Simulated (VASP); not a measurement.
The system is In2BiSb.

```
Sb Bi In
1.0
     2.31236    1.33504    7.55213
    -2.31236    1.33504    7.55213
     0.00000   -2.67008    7.55213
Sb Bi In
1 1 2
Cartesian
  0.0000 0.0000 0.0000
  0.0000 0.0000 11.3282
  0.0000 0.0000 14.1602
  0.0000 0.0000 2.8320
```

The cell was built by a generator and needn't be a form met in nature.

```yaml
Program: VASP 6.6.1
Task: relaxation of cell and atoms
Functional: PBE
Potentials_or_basis: VASP PAW PBE potentials, release 64 (Sb, Bi_d, In_d)
Cutoff: 600 eV
k_mesh: 6 × 6 × 6
Occupations: fermi-dirac, width 0.02 eV
Spin: no spin polarisation
```

At the start: pressure 3.9 GPa; volume 34.97 Å³/atom.

Task: How do energy, volume and symmetry change on relaxing?

Result: Over 14 steps the energy falls by 40.8 meV/atom and the volume is 38.32 Å³/atom (+9.6 %); space group R3m (No. 160, to 0.05 Å).

The path:
| step | energy change (eV) | largest force (eV/Å) | pressure (GPa) | volume (Å³) |
| --- | --- | --- | --- | --- |
| 1 | 0.0000 | 0.3879 | 3.86 | 139.88 |
| 2 | -0.1462 | 0.1785 | -0.85 | 157.63 |
| 3 | -0.1565 | 0.2153 | -0.06 | 153.61 |
| 4 | -0.1599 | 0.1476 | -0.06 | 153.46 |
| 5 | -0.1624 | 0.0659 | -0.04 | 153.00 |
| 6 | -0.1629 | 0.0509 | 0.03 | 153.12 |
| 7 | -0.1629 | 0.0495 | 0.05 | 153.14 |
| 8 | -0.1630 | 0.0256 | -0.05 | 153.47 |
| 9 | -0.1630 | 0.0256 | -0.04 | 153.47 |
| 10 | -0.1631 | 0.0070 | 0.03 | 153.29 |
| 11 | -0.1631 | 0.0093 | -0.01 | 153.29 |
| 12 | -0.1631 | 0.0068 | 0.00 | 153.29 |
| 13 | -0.1631 | 0.0063 | 0.00 | 153.29 |
| 14 | -0.1631 | 0.0039 | 0.00 | 153.28 |

Final structure:
```cif
data_structure
_symmetry_space_group_name_H-M 'P 1'
_symmetry_Int_Tables_number 1
_cell_length_a 8.2484
_cell_length_b 8.2484
_cell_length_c 8.2484
_cell_angle_alpha 33.623
_cell_angle_beta 33.623
_cell_angle_gamma 33.623
_cell_volume 153.28
loop_
_atom_site_label
_atom_site_type_symbol
_atom_site_fract_x
_atom_site_fract_y
_atom_site_fract_z
_atom_site_occupancy
Sb1 Sb 0.99963 0.99963 0.99963 1
Bi1 Bi 0.50020 0.50020 0.50020 1
In1 In 0.62706 0.62706 0.62706 1
In2 In 0.12310 0.12310 0.12310 1
```

Run time: the PBE cell relaxation behind this (4 atoms in its input) needed 55 min on one MPI rank of Intel Xeon Platinum 8559C (Emerald Rapids). The command was `mpirun -np 1 vasp_std > vasp.out`. The host was shared with other jobs, which can slow a run.
